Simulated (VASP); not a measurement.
Level of theory: LDA (Ceperley-Alder, Perdew-Zunger), VASP's LDA PAW potentials (set 64) (plane waves; VASP).

VASP ran on this input.

**KPOINTS**
```
K-points
0
gamma
6 6 6
```

**INCAR**
```
# general
SYSTEM  = PbO
PREC    = Accurate
ENCUT   = 620
LREAL   = .FALSE.
LASPH   = .TRUE.

# electronic loop
EDIFF   = 1E-6
NELM    = 100
ALGO    = Normal
LMAXMIX = 4

# smearing
ISMEAR  = 0
SIGMA   = 0.05

# ions
IBRION  = 2
NSW     = 40
ISIF    = 3
EDIFFG  = -0.02
PSTRESS = 450

# output
LWAVE   = .FALSE.
LCHARG  = .FALSE.
```

POSCAR:
```
PbO
1
    3.9231634667     0.0000000000     0.0000000000
    0.0000000000     3.9231634667     0.0000000000
    0.0000000000     0.0000000000     3.4941702563
Pb O
2 2
Direct
  0.5000000000   0.0000000000   0.6842457113
  0.0000000000   0.5000000000   0.3157542887
  0.5000000000   0.5000000000   0.0000000000
  0.0000000000   0.0000000000   0.0000000000
```

POTCAR, in this order: Pb_d O (LDA.64 set). Program: vasp_std.

Energy and stress use the plane-wave basis of the starting cell. Unless said otherwise, spin-orbit coupling is left out, though it shifts the bands of the heavy elements here.

Q: What does the run give for the energy per atom (σ→0), volume per atom, band gap (on the k-mesh)?

A: 
```
Item                                                        Result
------------------------  ----------------------------------------
energy per atom (σ→0)                               -5.545 eV/atom
band gap (on the k-mesh)  none (metal, semimetal or under 0.01 eV)
volume per atom                                      12.53 Å³/atom
```

File OSZICAR:
```
...
  17 F= -.81001054E+01 E0= -.80998776E+01  d E =-.573794E-04
       N       E                     dE             d eps       ncg     rms          rms(c)
DAV:   1    -0.221788523895E+02    0.11592E-01   -0.33179E-02  2888   0.191E+00    0.110E-01
DAV:   2    -0.221785734257E+02    0.27896E-03   -0.10771E-03  2824   0.450E-01    0.334E-02
DAV:   3    -0.221785311397E+02    0.42286E-04   -0.11664E-04  2584   0.248E-01    0.109E-02
DAV:   4    -0.221785287261E+02    0.24137E-05   -0.25483E-05  2944   0.658E-02    0.398E-03
DAV:   5    -0.221785286300E+02    0.96069E-07   -0.21530E-06  1424   0.215E-02
  18 F= -.81001193E+01 E0= -.80998946E+01  d E =-.711934E-04
```

The compound is PbO in the litharge structure. This run relaxes it under an external pressure of 45 GPa. Symmetry was kept, so distortions that lower it aren't found. The k-mesh is coarse (spacing up to 0.32 per Å, 2π included), so the numbers may not be converged in it.
